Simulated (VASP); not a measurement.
OSZICAR of a VASP run on Hf₃N₄ (space group I-43d):

OSZICAR:
```
       N       E                     dE             d eps       ncg     rms          rms(c)
DAV:   1     0.503689964719E+03    0.50369E+03   -0.47790E+04   480   0.137E+03
DAV:   2    -0.137771606538E+03   -0.64146E+03   -0.61883E+03   592   0.377E+02
DAV:   3    -0.174388872866E+03   -0.36617E+02   -0.36357E+02   568   0.776E+01
DAV:   4    -0.174975958923E+03   -0.58709E+00   -0.58547E+00   552   0.106E+01
DAV:   5    -0.174988347182E+03   -0.12388E-01   -0.12377E-01   556   0.126E+00    0.132E+02
DAV:   6    -0.149124312242E+03    0.25864E+02   -0.15753E+02   528   0.384E+01    0.110E+02
DAV:   7    -0.148702871253E+03    0.42144E+00   -0.99726E+00   544   0.129E+01    0.645E+01
DAV:   8    -0.148630438980E+03    0.72432E-01   -0.59037E-01   552   0.376E+00    0.147E+01
DAV:   9    -0.148587965571E+03    0.42473E-01   -0.25549E-01   568   0.181E+00    0.545E+00
DAV:  10    -0.148584752247E+03    0.32133E-02   -0.22387E-02   552   0.624E-01    0.254E-01
DAV:  11    -0.148584798371E+03   -0.46124E-04   -0.11061E-03   568   0.151E-01    0.157E-01
DAV:  12    -0.148584793552E+03    0.48184E-05   -0.20803E-05   584   0.222E-02    0.289E-02
DAV:  13    -0.148584794967E+03   -0.14144E-05   -0.13465E-06   376   0.638E-03    0.140E-02
DAV:  14    -0.148584794671E+03    0.29513E-06   -0.35496E-07   328   0.248E-03
   1 F= -.14858479E+03 E0= -.14858479E+03  d E =-.235297E-22
       N       E                     dE             ncg
       N       E                     dE             ncg
       N       E                     dE             ncg
       N       E                     dE             ncg
       N       E                     dE             ncg
       N       E                     dE             ncg
       N       E                     dE             ncg
       N       E                     dE             ncg
       N       E                     dE             ncg
       N       E                     dE             ncg
       N       E                     dE             ncg
       N       E                     dE             ncg
       N       E                     dE             ncg
       N       E                     dE             ncg
       N       E                     dE             ncg
```

Q: Which electronic solver shows in the log?

A: It is blocked Davidson (ALGO = Normal, or the opening steps of other solvers). The INCAR had ALGO = Normal.

Q: Can the final energy be trusted as converged?

A: Self-consistency was reached. It stopped with EDIFF = 1E-6, NELM = 100 (PBE GGA, plane waves, VASP's PBE PAW potentials (set 64)).

The structure comes from a computed database's Hf3N4 entry. The cell was not relaxed at this level. The k-mesh is coarse (spacing up to 0.44 per Å, 2π included), so the numbers may not be converged in it. The run is one of a series of settings (KPOINTS 3×3×3 Γ-centred mesh shifted by (0.5, 0.5, 0.5) against the base run), some of them coarse on purpose.
